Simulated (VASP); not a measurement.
Calculation: r2SCAN meta-GGA, VASP's PBE PAW potentials (set 64) (plane waves; VASP 6.6.1).

VASP input:

File KPOINTS:
```
Automatic mesh
0
Gamma
5 5 5
0 0 0
```

INCAR:
```
# general
SYSTEM =ZnGeP2
PREC   =Accurate
ENCUT  =400
LREAL  =.False.
LASPH  =.True.

# electronic loop
EDIFF  =1E-6
NELM   =100
ALGO   =Normal
LMAXMIX=4
LMIXTAU=.True.

# smearing
ISMEAR =0
SIGMA  =0.05

# functional
METAGGA=R2SCAN

# ions
IBRION =2
NSW    =60
ISIF   =3
EDIFFG =-0.02

# output
LWAVE  =.False.
LCHARG =.False.
```

### POSCAR
```
ZnGeP2
1
   -2.7126813301     2.7126813301     5.3338180728
    2.7126813301    -2.7126813301     5.3338180728
    2.7126813301     2.7126813301    -5.3338180728
Zn Ge P
2 2 4
Direct
  0.0000000000   1.0000000000   0.0000000000
  0.7500000000   0.2500000000   0.5000000000
  0.5000000000   0.5000000000   0.0000000000
  0.2500000000   0.7500000000   0.5000000000
  0.8750000000   0.8728707458   0.4978707458
  0.1271292542   0.6250000000   0.0021292542
  0.3750000000   0.3771292542   0.5021292542
  0.6228707458   0.1250000000   0.9978707458
```

POTCAR, in this order: Zn Ge_d P (PBE.64 set). Program: vasp_std.

Output of the run:

File OUTCAR:
```
 ion  position               nearest neighbor table
   1  0.000  0.000  0.000-   6 2.34   7 2.34   8 2.34   5 2.34
   2  0.750  0.250  0.500-   7 2.34   5 2.34   6 2.34   8 2.34
   3  0.500  0.500  0.000-   5 2.33   6 2.33   7 2.33   8 2.33
   4  0.250  0.750  0.500-   5 2.33   6 2.33   7 2.33   8 2.33
   5  0.875  0.873  0.498-   3 2.33   4 2.33   1 2.34   2 2.34
   6  0.127  0.625  0.002-   3 2.33   4 2.33   1 2.34   2 2.34
   7  0.375  0.377  0.502-   3 2.33   4 2.33   2 2.34   1 2.34
   8  0.623  0.125  0.998-   3 2.33   4 2.33   2 2.34   1 2.34
  LATTYP: Found a body centered tetragonal cell.
 ALAT       =     5.4253626602
 C/A-ratio  =     1.9662530993
 Subroutine PRICEL returns:
 Original cell was already a primitive cell.
 Subroutine GETGRP returns: Found  8 space group operations
The static configuration has the point symmetry S_4 .
 The point group associated with its full space group is D_2d.
The dynamic configuration has the point symmetry S_4 .
 Subroutine INISYM returns: Found  8 space group operations
 Subroutine IBZKPT returns following result:
 Found     18 irreducible k-points:

 Following reciprocal coordinates:
            Coordinates               Weight
  0.000000  0.000000  0.000000      1.000000
  0.200000  0.000000 -0.000000      8.000000
  0.400000  0.000000  0.000000      8.000000
  0.200000  0.200000  0.000000      8.000000
  0.400000  0.200000  0.000000     16.000000
 -0.400000  0.200000 -0.000000     16.000000
 -0.200000  0.200000  0.000000      4.000000
  0.400000  0.400000  0.000000      8.000000
 -0.400000  0.400000  0.000000      4.000000
  0.200000  0.200000  0.200000      8.000000
 -0.200000  0.200000  0.200000      4.000000
 -0.400000  0.400000  0.200000      8.000000
 -0.200000  0.400000  0.200000      8.000000
 -0.400000 -0.400000  0.200000      8.000000
 -0.200000 -0.400000  0.200000      8.000000
 -0.200000 -0.200000  0.200000      2.000000
...
```

### OSZICAR
```
       N       E                     dE             d eps       ncg     rms          rms(c)
DAV:   1     0.571158799599E+03    0.57116E+03   -0.29938E+04  1827   0.279E+03
DAV:   2     0.165925644104E+02   -0.55457E+03   -0.54078E+03  1548   0.739E+02
DAV:   3    -0.872141429164E+02   -0.10381E+03   -0.10232E+03  1715   0.194E+02
DAV:   4    -0.936366696724E+02   -0.64225E+01   -0.63892E+01  1856   0.547E+01
DAV:   5    -0.937864931343E+02   -0.14982E+00   -0.14962E+00  1872   0.880E+00    0.122E+01
DAV:   6    -0.861383095090E+02    0.76482E+01   -0.56542E+00  1895   0.432E+01    0.929E+00
DAV:   7    -0.829144151923E+02    0.32239E+01   -0.20334E+00  1815   0.151E+01    0.473E+00
DAV:   8    -0.836502099444E+02   -0.73579E+00   -0.11380E+00  1638   0.475E+00    0.138E+00
DAV:   9    -0.833573348043E+02    0.29288E+00   -0.62017E-01  1608   0.494E+00    0.997E-01
DAV:  10    -0.836517839615E+02   -0.29445E+00   -0.40722E-01  1596   0.351E+00    0.284E-01
DAV:  11    -0.837320335820E+02   -0.80250E-01   -0.56296E-02  1667   0.138E+00    0.105E-01
DAV:  12    -0.837345446654E+02   -0.25111E-02   -0.36778E-03  1848   0.360E-01    0.973E-02
DAV:  13    -0.837344001915E+02    0.14447E-03   -0.10103E-03  1690   0.202E-01    0.711E-02
DAV:  14    -0.837330566575E+02    0.13435E-02   -0.79566E-04  1620   0.232E-01    0.488E-02
DAV:  15    -0.837350813013E+02   -0.20246E-02   -0.15728E-03  1611   0.237E-01    0.118E-02
DAV:  16    -0.837351271948E+02   -0.45893E-04   -0.79366E-05  1856   0.542E-02    0.827E-03
DAV:  17    -0.837351307408E+02   -0.35460E-05   -0.60715E-06  1390   0.192E-02    0.123E-02
DAV:  18    -0.837351317184E+02   -0.97760E-06   -0.47476E-06  1432   0.184E-02
   1 F= -.83735132E+02 E0= -.83735132E+02  d E =-.837351E+02
       N       E                     dE             d eps       ncg     rms          rms(c)
DAV:   1    -0.838612916270E+02   -0.12616E+00   -0.18864E+00  1944   0.201E+01    0.239E+00
DAV:   2    -0.837641666102E+02    0.97125E-01   -0.34047E-01  1840   0.102E+01    0.106E+00
DAV:   3    -0.837437986508E+02    0.20368E-01   -0.25161E-02  1901   0.167E+00    0.512E-01
DAV:   4    -0.837383375024E+02    0.54611E-02   -0.13753E-02  1807   0.762E-01    0.131E-01
DAV:   5    -0.837401593499E+02   -0.18218E-02   -0.22839E-03  1648   0.381E-01    0.964E-02
DAV:   6    -0.837397364834E+02    0.42287E-03   -0.41650E-04  1647   0.168E-01    0.564E-02
DAV:   7    -0.837401132215E+02   -0.37674E-03   -0.71447E-04  1590   0.176E-01    0.135E-02
DAV:   8    -0.837401940784E+02   -0.80857E-04   -0.13649E-04  1443   0.816E-02    0.808E-03
DAV:   9    -0.837402094619E+02   -0.15383E-04   -0.19978E-05  1526   0.363E-02    0.423E-03
DAV:  10    -0.837402145344E+02   -0.50725E-05   -0.35344E-06  1482   0.121E-02    0.190E-03
DAV:  11    -0.837402136378E+02    0.89659E-06   -0.66284E-07   912   0.604E-03
   2 F= -.83740214E+02 E0= -.83740214E+02  d E =-.508192E-02
       N       E                     dE             d eps       ncg     rms          rms(c)
DAV:   1    -0.837457617404E+02   -0.55472E-02   -0.81055E-02  1944   0.408E+00    0.501E-01
DAV:   2    -0.837416795392E+02    0.40822E-02   -0.15560E-02  1840   0.224E+00    0.222E-01
DAV:   3    -0.837408043074E+02    0.87523E-03   -0.10720E-03  1978   0.369E-01    0.106E-01
DAV:   4    -0.837405530173E+02    0.25129E-03   -0.59603E-04  1826   0.163E-01    0.287E-02
DAV:   5    -0.837406193195E+02   -0.66302E-04   -0.94390E-05  1656   0.784E-02    0.216E-02
DAV:   6    -0.837405888720E+02    0.30447E-04   -0.18740E-05  1647   0.355E-02    0.123E-02
DAV:   7    -0.837405969742E+02   -0.81022E-05   -0.34297E-05  1434   0.381E-02    0.282E-03
DAV:   8    -0.837405995632E+02   -0.25890E-05   -0.60147E-06  1437   0.166E-02    0.183E-03
DAV:   9    -0.837406004765E+02   -0.91322E-06   -0.54435E-07   889   0.620E-03
   3 F= -.83740600E+02 E0= -.83740600E+02  d E =-.546876E-02
       N       E                     dE             d eps       ncg     rms          rms(c)
DAV:   1    -0.837420509996E+02   -0.14514E-02   -0.56677E-02  1802   0.184E+00    0.234E-01
DAV:   2    -0.837418978133E+02    0.15319E-03   -0.60713E-03  2048   0.912E-01    0.967E-02
DAV:   3    -0.837417588493E+02    0.13896E-03   -0.51221E-04  1748   0.176E-01    0.518E-02
DAV:   4    -0.837416972923E+02    0.61557E-04   -0.12582E-04  1961   0.684E-02    0.117E-02
DAV:   5    -0.837417057011E+02   -0.84088E-05   -0.34578E-05  1612   0.410E-02    0.638E-03
DAV:   6    -0.837417049176E+02    0.78351E-06   -0.90757E-06  1498   0.180E-02
   4 F= -.83741705E+02 E0= -.83741705E+02  d E =-.110444E-02
       N       E                     dE             d eps       ncg     rms          rms(c)
DAV:   1    -0.837418683845E+02   -0.16268E-03   -0.11119E-02  1794   0.820E-01    0.104E-01
DAV:   2    -0.837418452504E+02    0.23134E-04   -0.12011E-03  2048   0.406E-01    0.428E-02
DAV:   3    -0.837418110790E+02    0.34171E-04   -0.10216E-04  1745   0.786E-02    0.233E-02
DAV:   4    -0.837417931530E+02    0.17926E-04   -0.26288E-05  1598   0.319E-02    0.530E-03
DAV:   5    -0.837417949107E+02   -0.17577E-05   -0.88452E-06  1536   0.214E-02    0.291E-03
DAV:   6    -0.837417943708E+02    0.53996E-06   -0.22511E-06  1223   0.959E-03
   5 F= -.83741794E+02 E0= -.83741794E+02  d E =-.119389E-02
```

OUTCAR:
```
------------------------ aborting loop because EDIFF is reached ----------------------------------------
  FORCE on cell =-STRESS in cart. coord.  units (eV):
  Direction    XX          YY          ZZ          XY          YZ          ZX
  --------------------------------------------------------------------------------------
  Total        0.0829493      0.0829493      0.0322875      0.0000000      0.0000000      0.0000000
  in kB        0.8386147      0.8386147      0.3264258      0.0000000      0.0000000      0.0000000
  external PRESSURE =       0.6678851 kB  Pullay stress =       0.0000000 kB
  volume of cell :      158.47
      direct lattice vectors                 reciprocal lattice vectors
    -2.718869385  2.718869385  5.359496206     0.000000000  0.183899971  0.093292351
     2.718869385 -2.718869385  5.359496206     0.183899971  0.000000000  0.093292351
     2.718869385  2.718869385 -5.359496206     0.183899971  0.183899971  0.000000000
 POSITION                                       TOTAL-FORCE (eV/Angst)
 -----------------------------------------------------------------------------------
      0.00000      0.00000      0.00000         0.000000     -0.000000     -0.000000
      0.00000      2.71887      2.67975        -0.000000     -0.000000     -0.000000
      0.00000      0.00000      5.35950         0.000000     -0.000000      0.000000
      2.71887      0.00000      2.67975        -0.000000     -0.000000     -0.000000
      1.33618      1.35943      6.69937        -0.000710     -0.000000     -0.000000
      1.35943     -1.33618      4.01962         0.000000      0.000710      0.000000
      1.38269      1.35943      1.33987         0.000710     -0.000000      0.000000
      1.35943      4.05505     -1.33987        -0.000000     -0.000710     -0.000000
 -----------------------------------------------------------------------------------
    total drift:                               -0.000883     -0.000883     -0.000886
  FREE ENERGIE OF THE ION-ELECTRON SYSTEM (eV)
  ---------------------------------------------------
  free  energy   TOTEN  =       -83.7417943708 eV

  energy  without entropy=      -83.7417943708  energy(sigma->0) =      -83.74179437

 reached required accuracy - stopping structural energy minimisation
```
(Selected blocks of OUTCAR.)

CONTCAR:
```
ZnGeP2
   1.00000000000000
    -2.7188693853776673    2.7188693853776673    5.3594962060626319
     2.7188693853776673   -2.7188693853776673    5.3594962060626319
     2.7188693853776673    2.7188693853776673   -5.3594962060626319
  Zn              Ge              P
     2     2     4
Direct
     0.0000000000000000    0.0000000000000000    0.0000000000000000
     0.7500000000000000    0.2500000000000000    0.5000000000000000
     0.5000000000000000    0.5000000000000000    0.0000000000000000
     0.2500000000000000    0.7500000000000000    0.5000000000000000
     0.8750000000000000    0.8707233152003903    0.4957233152003903
     0.1292766847996097    0.6250000000000000    0.0042766847996097
     0.3750000000000000    0.3792766847996097    0.5042766847996097
     0.6207233152003903    0.1250000000000000    0.9957233152003903
```

The compound is ZnGeP2 in the chalcopyrite structure. This run relaxes it. Symmetry was kept, so distortions that lower it aren't found. The start is the result of an earlier pass.
